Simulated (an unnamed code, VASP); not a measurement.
# Ni (Ni(100)-(2x1) missing row) in two plane-wave programs, part 2 of 2

Wanted: the spread between two codes on one cell, functional and k mesh. The cell is taken from a series of runs on this material, whose earlier steps may have relaxed, scaled, displaced or heated it; both programs get it as it stands.

VASP 6.6.1 and the unnamed code.

So far: The structure; the unnamed code: single point, PBE.

### Step 3. VASP: single point, PBE

Level of this step: PBE, spin-polarised from a ferromagnetic start; plane waves and PAW (Ni) (VASP).

The same cell, functional, mesh and smearing now go to VASP, with its own data sets.

Lines of VASP's logs that name or quote its potential files are left out.

The input, INCAR:

```
SYSTEM = Ni
PREC = Accurate
ENCUT = 520
EDIFF = 1E-06
NELM = 200
ISMEAR = -1
SIGMA = 0.05
LREAL = .FALSE.
ALGO = Normal
GGA = PE
NBANDS = 50
ISPIN = 2
MAGMOM = 0.76 0.76 0.74 0.65 0.75 0.75 0.81
LASPH = .TRUE.
LMAXMIX = 4
LORBIT = 11
LWAVE = .FALSE.
LCHARG = .FALSE.
ISIF = 2
LDIPOL = .TRUE.
IDIPOL = 3
DIPOL = 0.5 0.5 0.481
LVHAR = .TRUE.
GGA_COMPAT = .FALSE.
NELMDL = -8
KPAR = 2
```

The input, POSCAR:

```
Ni
1.0
    4.9780317396      0.0000000000      0.0000000000
    0.0000000000      2.4890158698      0.0000000000
    0.0000000000      0.0000000000     22.2800000000
Ni
7
Direct
    0.2500000000      0.5000000000      0.3815080790
    0.7500000000      0.5000000000      0.3815080790
    0.0000000000      0.0000000000      0.4605026930
    0.5000000000      0.0000000000      0.4605026930
    0.2578713025      0.5000000000      0.5394536629
    0.7421286975      0.5000000000      0.5394536629
    0.0000000000      0.0000000000      0.6095770691
```

The input, KPOINTS:

```
Automatic mesh
0
Gamma
12 24 1
0 0 0
```

The projector-augmented-wave data sets are Ni (PBE family, release 64).

Command:

```bash
mpirun -np 2 vasp_std
```

Numbers of over 12 decimals in the logs are rounded to 6 here.

The program printed:

```text
[banner, memory and clock lines left out]
running    2 mpi-ranks, on    1 nodes
 distrk:  each k-point on    1 cores,    2 groups
 distr:  one band on    1 cores,    1 groups

 POSCAR found type information on POSCAR Ni
 POSCAR found :  1 types and       7 ions
 LDA part: xc-table for (Slater+PW92), standard interpolation
 POSCAR, INCAR and KPOINTS ok, starting setup
 FFT: planning ... GRIDC
 FFT: planning ... GRID_SOFT
 FFT: planning ... GRID
 WAVECAR not read
 entering main loop
       N       E                     dE             d eps       ncg     rms          rms(c)
DAV:   1     0.482627675633E+03    0.48263E+03   -0.29668E+04 18208   0.139E+03
DAV:   2    -0.674742851563E+01   -0.48938E+03   -0.46508E+03 18328   0.312E+02
DAV:   3    -0.401138649434E+02   -0.33366E+02   -0.31658E+02 20042   0.117E+02
DAV:   4    -0.407218211948E+02   -0.60796E+00   -0.60621E+00 20604   0.176E+01
DAV:   5    -0.407349564696E+02   -0.13135E-01   -0.13134E-01 28108   0.160E+00
DAV:   6    -0.407351629467E+02   -0.20648E-03   -0.20647E-03 24134   0.182E-01
DAV:   7    -0.407351744984E+02   -0.11552E-04   -0.11552E-04 26886   0.322E-02
DAV:   8    -0.407351749923E+02   -0.49389E-06   -0.49390E-06 15504   0.521E-03    0.237E+01
DAV:   9    -0.406550319212E+02    0.80143E-01   -0.63528E+01 20056   0.108E+02    0.328E+01
DAV:  10    -0.408077854057E+02   -0.15275E+00   -0.45535E+01 20060   0.136E+02    0.316E+01
DAV:  11    -0.365944467782E+02    0.42133E+01   -0.23308E+01 23514   0.708E+01    0.183E+01
DAV:  12    -0.357617635041E+02    0.83268E+00   -0.86755E+00 22042   0.632E+01    0.186E+01
DAV:  13    -0.407588485824E+02   -0.49971E+01   -0.20900E+01 21528   0.930E+01    0.313E+01
DAV:  14    -0.349273853091E+02    0.58315E+01   -0.92987E+00 22820   0.515E+01    0.137E+01
[...]
DAV:  36    -0.345792949131E+02   -0.28772E-04   -0.24250E-06 14112   0.168E-02    0.631E-03
DAV:  37    -0.345793102934E+02   -0.15380E-04   -0.11895E-06 13712   0.663E-03    0.640E-03
DAV:  38    -0.345793174527E+02   -0.71593E-05   -0.42184E-07 13068   0.800E-03    0.331E-03
DAV:  39    -0.345793231160E+02   -0.56633E-05   -0.26522E-07 12616   0.291E-03    0.274E-03
DAV:  40    -0.345793272399E+02   -0.41239E-05   -0.15063E-07 12732   0.395E-03    0.879E-04
DAV:  41    -0.345793300693E+02   -0.28294E-05   -0.12831E-07 12480   0.134E-03    0.262E-04
DAV:  42    -0.345793311463E+02   -0.10770E-05   -0.35254E-08 11924   0.955E-04    0.383E-04
DAV:  43    -0.345793315580E+02   -0.41167E-06   -0.14969E-08 11658   0.921E-04
   1 F= -.34579332E+02 E0= -.34529130E+02  d E =-.100404E+00  mag=     4.8681
```

Hardware: 2 MPI ranks of Intel Xeon 6975P-C (Granite Rapids), shared host.

From OUTCAR (step 3):

```text
ion  position               nearest neighbor table
   1  0.250  0.500  0.382-   3 2.49   4 2.49   3 2.49   4 2.49   2 2.49   2 2.49
   2  0.750  0.500  0.382-   3 2.49   4 2.49   3 2.49   4 2.49   1 2.49   1 2.49
   3  0.000  0.000  0.461-   1 2.49   2 2.49   1 2.49   2 2.49   4 2.49   4 2.49   6 2.51   5 2.51
                             6 2.51   5 2.51
   4  0.500  0.000  0.461-   5 2.47   6 2.47   5 2.47   6 2.47   1 2.49   2 2.49   1 2.49   2 2.49
                             3 2.49   3 2.49
   5  0.258  0.500  0.539-   7 2.37   7 2.37   6 2.41   4 2.47   4 2.47   3 2.51   3 2.51   6 2.57

  LATTYP: Found a simple orthorhombic cell.
 ALAT       =     2.4890158698
 B/A-ratio  =     2.0000000000
 C/A-ratio  =     8.9513290254

 Subroutine GETGRP returns: Found  4 space group operations
 (whereof  4 operations were pure point group operations)

The static configuration has the point symmetry C_2v.

 Found     91 irreducible k-points:

   k-points           NKPTS =     91   k-points in BZ     NKDIM =     91   number of bands    NBANDS=     50

   dimension x,y,z NGX =    40 NGY =   20 NGZ =  168
   dimension x,y,z NGXF=    80 NGYF=   40 NGZF=  336

   ENCUT  =  520.0 eV  38.22 Ry    6.18 a.u.   9.26  4.63 41.43*2*pi/ulx,y,z

   NELECT =      70.0000    total number of electrons

 k-points in reciprocal lattice and weights: Automatic mesh
   0.00000000  0.00000000  0.00000000       0.003
   0.08333333  0.00000000  0.00000000       0.007
   0.16666667  0.00000000  0.00000000       0.007
   0.25000000  0.00000000  0.00000000       0.007
   0.33333333  0.00000000  0.00000000       0.007
   0.41666667  0.00000000  0.00000000       0.007
   0.50000000  0.00000000  0.00000000       0.003
   0.00000000  0.04166667  0.00000000       0.007
   0.08333333  0.04166667  0.00000000       0.014
[...]
0.41666667  0.50000000  0.00000000       0.007
   0.50000000  0.50000000  0.00000000       0.003

 dipolmoment           0.000000      0.000000     -0.031139 electrons x Angstroem

 average (electrostatic) potential at core
       1 -91.7678       2 -91.7678       3 -92.1212       4 -92.1326       5 -92.0418
       6 -92.0418       7 -91.7960

 E-fermi :  -0.7467

 spin component 1
 k-point     1 :       0.0000    0.0000    0.0000
  band No.  band energies     occupation
    ...
     34      -1.4530      1.00000
     35      -1.3395      0.99999
     36      -1.3355      0.99999
     37      -1.2863      0.99998
     38      -1.2796      0.99998
     39      -0.1778      0.00001
     40      -0.0767      0.00000
     41       0.0880      0.00000
     42       0.3114      0.00000
     43       1.7316      0.00000
    ...

 k-point     2 :       0.0833    0.0000    0.0000
  band No.  band energies     occupation
    ...
     34      -1.4342      1.00000
     35      -1.3986      1.00000
     36      -1.3428      0.99999
     37      -1.2985      0.99998
     38      -1.2688      0.99997
     39      -0.4438      0.00233
     40      -0.3776      0.00062
     41      -0.0028      0.00000
     42       0.8810      0.00000
     43       1.7032      0.00000
    ...

 k-point     3 :       0.1667    0.0000    0.0000
  band No.  band energies     occupation
    ...
     36      -1.3579      1.00000
     37      -1.3066      0.99999
     38      -1.2603      0.99997
     39      -0.9728      0.98925
     40      -0.7924      0.71390
     41       0.2011      0.00000
     42       1.2026      0.00000
     43       1.8845      0.00000
     44       2.6169      0.00000
     45       3.9828      0.00000
    ...

 k-point     4 :       0.2500    0.0000    0.0000
  band No.  band energies     occupation
    ...
     36      -1.3641      1.00000
     37      -1.3265      0.99999
     38      -1.3041      0.99999
     39      -1.2564      0.99996
     40      -1.0783      0.99868
     41       0.4033      0.00000
     42       1.0450      0.00000
     43       2.2287      0.00000
     44       3.2425      0.00000
     45       4.1741      0.00000
    ...

 k-point     5 :       0.3333    0.0000    0.0000
  band No.  band energies     occupation
    ...
     36      -1.4159      1.00000
     37      -1.3705      1.00000
     38      -1.2944      0.99998
     39      -1.2558      0.99996
     40      -1.0174      0.99556
     41       0.3376      0.00000
     42       1.0463      0.00000
     43       2.4543      0.00000
     44       3.5171      0.00000
     45       4.5386      0.00000
    ...

 k-point     6 :       0.4167    0.0000    0.0000
  band No.  band energies     occupation
    ...
     36      -1.4064      1.00000
     37      -1.3773      1.00000
     38      -1.2857      0.99998
     39      -1.2569      0.99996
     40      -0.8133      0.79115
     41       0.0560      0.00000
     42       1.2562      0.00000
     43       2.4888      0.00000
     44       3.5833      0.00000
     45       4.6911      0.00000
    ...

  Total       -2.7934123     -3.6763758     -1.1668625      0.0000000      0.0000000      0.0000000
  in kB      -16.2123179    -21.3368333     -6.7721995      0.0000000      0.0000000      0.0000000
  external PRESSURE =     -14.7737836 kB  Pullay stress =       0.0000000 kB

  energy-cutoff  :      520.00
  volume of cell :      276.06
      direct lattice vectors                 reciprocal lattice vectors
     4.978031740  0.000000000  0.000000000     0.200882608  0.000000000  0.000000000
     0.000000000  2.489015870  0.000000000     0.000000000  0.401765217  0.000000000
     0.000000000  0.000000000 22.280000000     0.000000000  0.000000000  0.044883303

 POSITION                                       TOTAL-FORCE (eV/Angst)
 -----------------------------------------------------------------------------------
      1.24451      1.24451      8.50000        -0.028036      0.000000      0.319561
      3.73352      1.24451      8.50000         0.028036      0.000000      0.319561
      0.00000      0.00000     10.26000         0.000000      0.000000     -0.365061
      2.48902      0.00000     10.26000         0.000000      0.000000     -0.246356
      1.28369      1.24451     12.01903        -0.007863      0.000000     -0.015943
      3.69434      1.24451     12.01903         0.007863      0.000000     -0.015943
      0.00000      0.00000     13.58138         0.000000      0.000000      0.004180
 -----------------------------------------------------------------------------------
    total drift:                               -0.000000      0.000000      0.000387

  FREE ENERGIE OF THE ION-ELECTRON SYSTEM (eV)
  ---------------------------------------------------
  free  energy   TOTEN  =       -34.5793315580 eV

  energy  without entropy=      -34.4789279547  energy(sigma->0) =      -34.52912976

 vacuum level on the upper side and lower side of the slab         3.690         4.145

 total charge
# of ion       s       p       d       tot
------------------------------------------
    1        0.470   0.334   8.319   9.123
    2        0.470   0.334   8.319   9.123
    3        0.485   0.483   8.309   9.277
    4        0.499   0.501   8.315   9.316
    5        0.497   0.450   8.308   9.255
    6        0.497   0.450   8.308   9.255
    7        0.508   0.290   8.341   9.138
--------------------------------------------------
tot          3.426   2.841  58.220  64.487

 magnetization (x)
# of ion       s       p       d       tot
------------------------------------------
    1       -0.003  -0.018   0.751   0.729
    2       -0.003  -0.018   0.751   0.729
    3       -0.007  -0.025   0.730   0.697
    4       -0.008  -0.025   0.646   0.613
    5       -0.008  -0.025   0.735   0.702
    6       -0.008  -0.025   0.735   0.702
    7        0.001  -0.011   0.790   0.780
--------------------------------------------------
tot         -0.035  -0.149   5.137   4.953

[... 6 further parts left out ...]
```

The magnetic state follows from one typed start and may not be the lowest.

### Step 4. Comparison

Known differences besides the potentials themselves: VASP starts from the moments at which the unnamed code ended; the data sets hold 126 valence electrons in the unnamed code (on its default PAW (the set named soft_2) files) and 70 in VASP; the cutoff is 420 eV in the unnamed code and 520 eV in VASP; site moments are counted in spheres of each program's own size. Total energies have different zeros and are not compared.

Both answers:

```
                                   quantity  unnamed  VASP  difference
                          total moment (μB)    4.96  4.87       +0.09
                         moment on Ni7 (μB)    0.81  0.78       +0.03
                         moment on Ni1 (μB)    0.76  0.73       +0.03
                         moment on Ni2 (μB)    0.76  0.73       +0.03
                         moment on Ni5 (μB)    0.75  0.70       +0.05
                         moment on Ni6 (μB)    0.75  0.70       +0.05
                         moment on Ni3 (μB)    0.74  0.70       +0.04
                         moment on Ni4 (μB)    0.65  0.61       +0.04
 work function, lower of the two faces (eV)    4.45  4.44       +0.01
work function, higher of the two faces (eV)    4.91  4.89       +0.02
```

Where the cell holds vacuum, a pressure given here is an average over it and none of the material.

### Step 5. What came out

| Property | Result |
| --- | --- |
| difference in work function, higher of the two faces (single point, PBE) | 0.016 eV |

The difference in work function, higher of the two faces is 0.016 eV (single point, PBE). The data sets hold unlike numbers of valence electrons (126 in the unnamed code and 70 in VASP), so part of the differences may come from the potentials. Such differences can come from data sets, numerical settings and the points named under the comparisons, not from the functional's error against experiment.

[Lines on the potential files, build, host, timing and source positions are cut from VASP's logs without a mark.]

[Logs are printed without paths, hosts, clocks, repeated set-up lines and the standing remarks that a program may print on its own settings, such as how far it seeks lower states.]

[Hosts, paths, dates, database ids (printed as entryN), source tags and the programs' standing remarks are cut or masked in the printed files.]

[VASP runs that did not converge can be left out without a line of their own.]
